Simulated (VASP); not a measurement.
```xyz
2
Lattice="1.7841 -3.1453 0.0000 1.7841 3.1453 0.0000 0.0000 0.0000 5.4316" Properties=species:S:1:pos:R:3 pbc="T T T"
Tm     1.7841     1.0484     1.3579
Tm     1.8746    -1.0484     4.0737
```

The base run (VASP): PBE GGA, plane waves, VASP's PBE PAW potentials (set 64). Settings: 400 eV cut-off, 11×11×6 Γ-centred mesh, first-order Methfessel-Paxton smearing of 0.10 eV, potentials Tm_3.

The 4f electrons are frozen in the core of the lanthanide potential, so the 4f levels and their magnetism are missing.

One setting is varied; ΔE counts from the base run, whose own mesh is not converged to the last few meV/atom. The base run took about 50 core-seconds. Times come from single runs on busy shared machines, so they are rough: good to a factor of about 2.

Pressures at a finite cut-off, here 400 eV, hold a Pulay part, which this task's highest cut-off puts under 0.2 GPa.

```tsv
setting	cost over the base run	electronic steps	ΔE (meV/atom)	pressure (GPa)
KPOINTS 4×4×2 Monkhorst-Pack mesh	about 1/20	11	-2.7	-0.28
KPOINTS 7×7×4 Monkhorst-Pack mesh	about 1/4	11	11.9	-0.09
KPOINTS 9×9×5 Monkhorst-Pack mesh	about 1/2	11	5.0	-0.08
base run	reference	11	0.0	-0.28
KPOINTS 13×13×7 Monkhorst-Pack mesh	___	11	2.9	-0.09
```

Q: One entry is withheld; supply it.

A: 
- KPOINTS 13×13×7 Monkhorst-Pack mesh, cost over the base run: within a factor of 2

Left out are runs that failed, have no time on record or changed the cell.

The compound is Tm in the hcp structure. The cell was not relaxed at this level, it is distorted from the ideal structure.
